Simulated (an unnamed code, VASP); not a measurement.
# CsAgMoO4 in two plane-wave programs, part 2 of 2

Wanted: the spread between two codes on one cell, functional and k mesh. The cell is generated by rule, not measured, and may not be a known phase. The cell is taken from a series of runs on this material, whose earlier steps may have relaxed, scaled, displaced or heated it; both programs get it as it stands.

VASP 6.6.1 and the unnamed code.

So far: Starting point; VASP: relaxation of cell and atoms, LDA.

The structure was built from a prototype and need not be the compound's stable phase.

## (3) the unnamed code: relaxation of cell and atoms, LDA

Level of this step: the unnamed code beside VASP: Kohn-Sham DFT, plane waves, LDA (unnamed code).

The unnamed code runs on its default PAW (the set named soft_2) files.

The same cell, functional (in two slightly different forms) and mesh now go to the unnamed code, which takes its cutoff from its data sets.

input.yaml

```yaml
crystal:
  lattice:
    - [0.0, 4.5658373152, 4.5658373152]
    - [4.5658373152, 0.0, 4.5658373152]
    - [4.5658373152, 4.5658373152, 0.0]
  atoms:
    - { symbol: Cs, position: [0.75, 0.75, 0.75] }
    - { symbol: Ag, position: [0.5, 0.5, 0.5] }
    - { symbol: Mo, position: [0.25, 0.25, 0.25] }
    - { symbol: O, position: [0.9148221686, 0.3617259438, 0.3617259438] }
    - { symbol: O, position: [0.3617259438, 0.3617259438, 0.9148221686] }
    - { symbol: O, position: [0.3617259438, 0.9148221686, 0.3617259438] }
    - { symbol: O, position: [0.3617259438, 0.3617259438, 0.3617259438] }
kpoints:
  mp_grid: { grid: [4, 4, 4] }
hamiltonian:
  xc: lda
scf:
  occupations: { method: fixed }
output:
  forces: true
  stress: true
  eigenvalues: true
relax:
  adjacent_minimum: "off"
  f_tol: 0.001
  max_steps: 60
  cell: { stress_tol: 0.01 }
```

Launch:

```console
$ dft run input.yaml --threads 8 --pin off --max-ram 14336MiB --backend cpu --events-out ev --progress --plain --runs-dir out
```

Numbers of over 12 decimals in the logs are rounded to 6 here.

The program printed:

```text
Engine: dft, aarch64-unknown-linux-gnu
Pseudopotentials: kind: paw
Pseudopotential: Cs, paw, valence charge 9, recommended cutoff 420 eV (normal), Cs.paw
Pseudopotential: Ag, paw, valence charge 19, recommended cutoff 420 eV (normal), Ag.paw
Pseudopotential: Mo, paw, valence charge 14, recommended cutoff 420 eV (normal), Mo.paw
Pseudopotential: O, paw, valence charge 6, recommended cutoff 420 eV (normal), O.paw
Functional definition: SPW92
  exchange = slater_x
  correlation = pw_c
Crystal: 7 atoms, lattice volume = 190.367 Å³
Basis set: ecut = 420 eV, 3719 PW (Γ)
Bands: 40, of which v1, the nominal top of the filled ones, is band 33 counted from 1 (32 counted from 0)
Symmetry: 24 space group operations
Space group: F-43m (ITA 216), of the structure as read, at distance tolerance 5.8e-5 Å
k-points: 8 of 64 (time reversal used)
Non-local potential: Cs, projectors of the file, l = 0: 3, l = 1: 2, l = 2: 2, l = 3: 2
Non-local potential: Ag, projectors of the file, l = 0: 3, l = 1: 2, l = 2: 2, l = 3: 1
Non-local potential: Mo, projectors of the file, l = 0: 3, l = 1: 2, l = 2: 2, l = 3: 1
Non-local potential: O, projectors of the file, l = 0: 2, l = 1: 2, l = 2: 1
PAW form: soft (Blöchl's): semilocal exchange-correlation on the pseudo side does not see the compensation charge
PAW frozen core: Cs, regenerated for the run's functional, and the local potential with it (the file was generated under x = pbe(κ = 0.804, μ = 0.219515), c = pbe(β = 0.066725))
PAW frozen core: Ag, regenerated for the run's functional, and the local potential with it (the file was generated under x = pbe(κ = 0.804, μ = 0.219515), c = pbe(β = 0.066725))
PAW frozen core: Mo, regenerated for the run's functional, and the local potential with it (the file was generated under x = pbe(κ = 0.804, μ = 0.219515), c = pbe(β = 0.066725))
PAW frozen core: O, regenerated for the run's functional, and the local potential with it (the file was generated under x = pbe(κ = 0.804, μ = 0.219515), c = pbe(β = 0.066725))
PAW one-centre angular grid: Cs, 194 points (default); XC on 64 Gauss nodes
PAW one-centre angular grid: Ag, 590 points (default); XC on 64 Gauss nodes
PAW one-centre angular grid: Mo, 590 points (default); XC on 64 Gauss nodes
PAW one-centre angular grid: O, 110 points (default); XC on 64 Gauss nodes
Initial density: superposition of atomic densities (neutral atoms: chi_scale 0, normalization atom), corrected by the library's trained network
Initial wavefunctions: pseudopotential atomic-orbital guess
Functional: x = slater, c = lda
SCF iter   1: F=—  HF=-20027.371408 eV  |F-HF|=—  |Δ(HF+E_count)|=         —  Δρ=1.16e-2  dr2=2.76e-1  ethr=1.77e-3  ⟨swp⟩=5.0  Hψ=1157  notcnv=0  defer=36
preconditioner: auto → Resta (q_TF=auto, 2.287 Å⁻¹)  ε∞=4.3  [insulator: Δε(μ)=2.409 eV  Ē_g=10.538 eV  n_scr=50 (ndim 8)  ℏωp=19.0 eV  f_vac=0.303  ε∞_Penn≈4.3]
SCF iter   2: F=—  HF=-20027.331679 eV  |F-HF|=—  |Δ(HF+E_count)|=   3.97e-2  Δρ=6.38e-3  dr2=8.44e-2  ethr=4.19e-4  ⟨swp⟩=2.1  Hψ=548  notcnv=0  defer=34
SCF iter   3: F=—  HF=-20027.316690 eV  |F-HF|=—  |Δ(HF+E_count)|=   1.50e-2  Δρ=1.93e-3  dr2=5.25e-3  ethr=1.28e-4  ⟨swp⟩=2.0  Hψ=456  notcnv=0  defer=36
SCF iter   4: F=—  HF=-20027.315367 eV  |F-HF|=—  |Δ(HF+E_count)|=   1.32e-3  Δρ=6.30e-4  dr2=7.14e-4  ethr=7.95e-6  ⟨swp⟩=2.0  Hψ=497  notcnv=0  defer=37
SCF iter   5: F=—  HF=-20027.315240 eV  |F-HF|=—  |Δ(HF+E_count)|=   1.27e-4  Δρ=1.66e-4  dr2=8.30e-5  ethr=1.08e-6  ⟨swp⟩=2.0  Hψ=453  notcnv=0  defer=36
SCF iter   6: F=—  HF=-20027.315397 eV  |F-HF|=—  |Δ(HF+E_count)|=   1.57e-4  Δρ=6.69e-5  dr2=1.25e-5  ethr=1.26e-7  ⟨swp⟩=2.8  Hψ=561  notcnv=0  defer=29
SCF iter   7: F=—  HF=-20027.315402 eV  |F-HF|=—  |Δ(HF+E_count)|=   4.84e-6  Δρ=1.31e-5  dr2=1.06e-6  ethr=1.89e-8  ⟨swp⟩=2.0  Hψ=380  notcnv=0  defer=29
SCF iter   8: F=—  HF=-20027.315404 eV  |F-HF|=—  |Δ(HF+E_count)|=   1.46e-6  Δρ=4.72e-6  dr2=1.24e-7  ethr=1.61e-9  ⟨swp⟩=2.4  Hψ=472  notcnv=0  defer=29
SCF iter   9: F=-20027.315404 eV  HF=-20027.315404 eV  |F-HF|=5.91e-8  |Δ(HF+E_count)|=   5.73e-7  Δρ=2.15e-6  dr2=1.11e-8  ethr=1.52e-10  ⟨swp⟩=11.1  Hψ=1474  notcnv=0
SCF 1 converged in 9 iterations: F = -20027.315404 eV  dr2 = 1.11e-8
  greatest PAW one-centre occupation: 1.002 electrons in one spin orbital (limit 2), on the Ag atom at site 1 (counted from 0), in its partial waves of l = 0
relax step   1: F+E_penalty+E_count = -20027.31540416 eV  Δ(F+E_penalty+E_count) = +0.000e0 eV  max|allowed force component| = 5.794e-2 eV/Å  Δτ_max = 0.0000 Å  P = -2.034 GPa  Ω = 190.367 Å³  (9 SCF iters, dr2 threshold 1.00e-7 eV, accepted)
[...]
relax step   6: F+E_penalty+E_count = -20027.37088058 eV  Δ(F+E_penalty+E_count) = +1.447e-2 eV  max|allowed force component| = 5.926e-4 eV/Å  Δτ_max = 0.0000 Å  P = -0.136 GPa  Ω = 182.080 Å³  stress off target by 1.36e-1 GPa  SCF on the basis re-selected at this cell (its energy is not comparable with the rows above)  (8 SCF iters)
[...]
relax step   7: F+E_penalty+E_count = -20027.37224243 eV  Δ(F+E_penalty+E_count) = -1.362e-3 eV  max|allowed force component| = 2.458e-4 eV/Å  Δτ_max = 0.0012 Å  P = +0.002 GPa  Ω = 181.564 Å³  energy of the carried Pulay correction = +1.147e-3 eV  (6 SCF iters, dr2 threshold 4.62e-8 eV, accepted)
[...]
relax step   8: F+E_penalty+E_count = -20027.37099733 eV  Δ(F+E_penalty+E_count) = +1.245e-3 eV  max|allowed force component| = 1.845e-4 eV/Å  Δτ_max = 0.0000 Å  P = -0.004 GPa  Ω = 181.564 Å³  stress off target by 3.69e-3 GPa  SCF on the basis re-selected at this cell (its energy is not comparable with the rows above)  (8 SCF iters)
basis re-selected at this cell: Δ(F+E_penalty+E_count) = +1.245e-3 eV, ΔP = -0.006 GPa vs the last step (what re-selecting the basis moved, of the pressure what is left beyond the Pulay correction that the steps carried, after the strain that the cell walked since its last selection, with what the two solves' SCF thresholds leave and, on support functions, any second-order correction that the steps lacked; it is no m [...]
SCF converged after 8 iterations
Free energy (F): -20027.370997 eV
Harris-Foulkes:  -20027.370997 eV  (|F-HF|=7.28e-12)
Internal energy: -20027.370997 eV  (E = F + TS)
E sigma→0 (E₀):  -20027.370997 eV
Fermi energy:    3.187392 eV
--- Per-component energies (eV) ---
  E_band       = -933.790377
  E_kinetic    = 1802.815273
  E_local      = -9539.634027  (includes V_loc(G=0)·N_el)
  E_nonlocal   = 468.836022
  E_hartree    = 4010.832235
  E_xc         = -822.721892
  E_vxc        = -954.724180  (∫ρ·V_xc dr)
  E_paw        = -12352.319308  (= ΣΔE_a)
  E_vpaw       = -732.758109  (= ΣTr[D̂ρ^β])
  E_aug_tail   = 0.010214  (compensation charges beyond the density's cutoff)
  E_ewald      = -3597.045380
  E_core_change = 1.855866  (= ΣΔE_core)
  E_smearing   = -0.000000  (= −TS)
  E_closure    = 0.000000  (closes the sum)
  Σ components = -20027.370997   (vs F -20027.370997, Δ=0.00e0)
--- Forces (eV/Å), atoms counted from 1 ---
  atom   1  Cs    -0.00000000     0.00000000     0.00000000
  atom   2  Ag     0.00000000    -0.00000000    -0.00000000
  atom   3  Mo     0.00000000    -0.00000000    -0.00000000
  atom   4  O      0.00018453    -0.00018453    -0.00018453
  atom   5  O     -0.00018453    -0.00018453     0.00018453
  atom   6  O     -0.00018453     0.00018453    -0.00018453
  atom   7  O      0.00018453     0.00018453     0.00018453
  max |Σ_I F_I| component: 1.69e-16 eV/Å
--- Stress (GPa, compression-positive) ---
       -0.003687      -0.000000      -0.000000
       -0.000000      -0.003687       0.000000
       -0.000000       0.000000      -0.003687
  P = ⅓ Tr σ = -0.0037 GPa (-0.037 kbar)
--- Band table (eV; the first three rows and the last of 8) ---
  k-point 0: bands = [... 29 lower, 1.6540, 2.3160, 2.3160, 2.3160, 5.7739, 6.9056, 6.9056, 8.7006, ... 3 higher]
  k-point 1: bands = [... 29 lower, 1.9431, 2.6870, 2.6870, 2.7576, 6.2580, 6.8694, 6.8694, 8.0533, ... 3 higher]
  k-point 2: bands = [... 29 lower, 1.9767, 2.9987, 2.9987, 3.1874, 6.8329, 6.8329, 6.9445, 7.5803, ... 3 higher]
  k-point 7: bands = [... 29 lower, 2.6466, 2.9225, 3.1439, 3.1841, 6.6076, 6.8623, 7.2318, 7.7749, ... 3 higher]
--- Relaxed structure (6 steps of the walk, 6 accepted, 2 SCFs on fresh bases) ---
  F+E_penalty+E_count = -20027.37099733 eV   max|allowed force component| = 1.845e-4 eV/Å   (the final SCF, on the basis selected at the relaxed cell)
  cell:  # Å, volume = 181.5638 Å³
    - [0, 4.494345, 4.494345]
    - [4.494345, 0, 4.494345]
    - [4.494345, 4.494345, 0]
  atoms:
    - { symbol: Cs, position: [0.750000, 0.750000, 0.750000] }
    - { symbol: Ag, position: [0.500000, 0.500000, 0.500000] }
    - { symbol: Mo, position: [0.250000, 0.250000, 0.250000] }
    - { symbol: O, position: [0.911338, 0.362887, 0.362887] }
    - { symbol: O, position: [0.362887, 0.362887, 0.911338] }
    - { symbol: O, position: [0.362887, 0.911338, 0.362887] }
    - { symbol: O, position: [0.362887, 0.362887, 0.362887] }
```

Elapsed: 12 s, on 8 threads of Arm Neoverse N1, shared host; peak memory 0.66 GiB.

## (4) Differences

Known differences besides the potentials themselves: the two LDA forms differ slightly; fixed occupations in the unnamed code, narrow Gaussian smearing in VASP; the data sets hold 66 valence electrons in the unnamed code (on its default PAW (the set named soft_2) files) and 58 in VASP; the cutoff is 420 eV in the unnamed code and 600 eV in VASP; VASP's log shows a relativistic correction to its local exchange, the unnamed code's none; the unnamed code adds a Pulay correction to the stress that steers its cell, VASP none. Total energies have different zeros and are not compared.

Compared:

```
                                         quantity  unnamed   VASP  difference
                                      volume (Å³)  181.56  181.37     +0.11 %
edge a after relaxation, in the typed setting (Å)   6.356   6.354     +0.04 %
```

## (5) Summary of results

| Quantity | Value |
| --- | --- |
| difference in volume (relaxation of cell and atoms, LDA) | 0.11 % |

In words: The difference in volume is 0.11 % (relaxation of cell and atoms, LDA), within the 1.2 % picked in this series as the mark of a large difference, as far as the stopping tolerances let one tell. The data sets hold unlike numbers of valence electrons (66 in the unnamed code and 58 in VASP), so part of the differences may come from the potentials. How closely two codes agree says nothing of how well the functional describes the real material.

[Lines on the potential files, build, host, timing and source positions are cut from VASP's logs without a mark.]

[Logs are printed without paths, hosts, clocks, repeated set-up lines and the standing remarks that a program may print on its own settings, such as how far it seeks lower states.]

[Hosts, paths, dates, database ids (printed as entryN), source tags and the programs' standing remarks are cut or masked in the printed files.]

[VASP runs that did not converge can be left out without a line of their own.]
